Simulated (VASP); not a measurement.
Data:

```
CELL_PARAMETERS angstrom
      4.62546     0.00000     0.00000
     -2.31273     4.00577     0.00000
      0.00000     0.00000     7.57832
ATOMIC_POSITIONS crystal
  Cd 0.33333 0.66667 0.00035
  Cd 0.66667 0.33333 0.50035
  Te 0.33333 0.66667 0.37465
  Te 0.66667 0.33333 0.87465
```

Method: r2SCAN meta-GGA, VASP's PBE PAW potentials (set 64) (plane waves; VASP). Settings: 400 eV cut-off, 6×6×4 Γ-centred mesh, tetrahedra with Blöchl corrections, potentials Cd Te.

Unless said otherwise, spin-orbit coupling is left out, though it shifts the bands of the heavy elements here.

Question: Tabulate the total density of states (states/eV per cell) against energy (eV; zero at the valence-band maximum or, without a gap, the Fermi level).

Answer: 
(E (eV), DOS (states/eV)): (-9.99, 0.00); (-9.77, 0.00); (-9.55, 0.00); (-9.22, 0.00); (-9.00, 0.00); (-8.77, 0.00); (-8.55, 0.00); (-8.22, 71.1); (-8.00, 5.27); (-7.78, 9.19); (-7.56, 0.00); (-7.22, 0.00); (-7.00, 0.00); (-6.78, 0.00); (-6.56, 0.00); (-6.23, 0.00); (-6.01, 0.00); (-5.79, 0.00); (-5.56, 0.00); (-5.23, 0.00); (-5.01, 0.00); (-4.79, 0.00); (-4.57, 0.00); (-4.35, 0.04); (-4.01, 4.61); (-3.79, 2.83); (-3.57, 2.03); (-3.35, 1.29); (-3.02, 0.85); (-2.80, 0.82); (-2.57, 2.23); (-2.35, 2.55); (-2.02, 3.44); (-1.80, 3.61); (-1.58, 3.43); (-1.36, 5.18); (-1.03, 5.08); (-0.80, 3.44); (-0.58, 2.29); (-0.36, 1.27); (-0.14, 0.44); (0.19, 0.00); (0.41, 0.00); (0.64, 0.00); (0.86, 0.00); (1.19, 0.00); (1.41, 0.00); (1.63, 0.02); (1.85, 0.04); (2.18, 0.13); (2.41, 0.38); (2.63, 1.23); (2.85, 3.14); (3.18, 5.12); (3.40, 3.02); (3.62, 1.93); (3.85, 0.74); (4.18, 0.59); (4.40, 1.75); (4.62, 9.08)
The points sample a finer curve, so the heights of the narrow Cd d peaks near -8 eV depend on where the points fall. The gap is 1.22 eV: the density of states just above the conduction-band minimum is so small that it rounds to zero here.
Within 2 eV below the valence-band maximum the largest weight inside VASP's projection spheres is Te p.

The structure comes from a computed database's CdTe entry (P6_3mc); how it stands against other phases isn't given here. It was relaxed first.
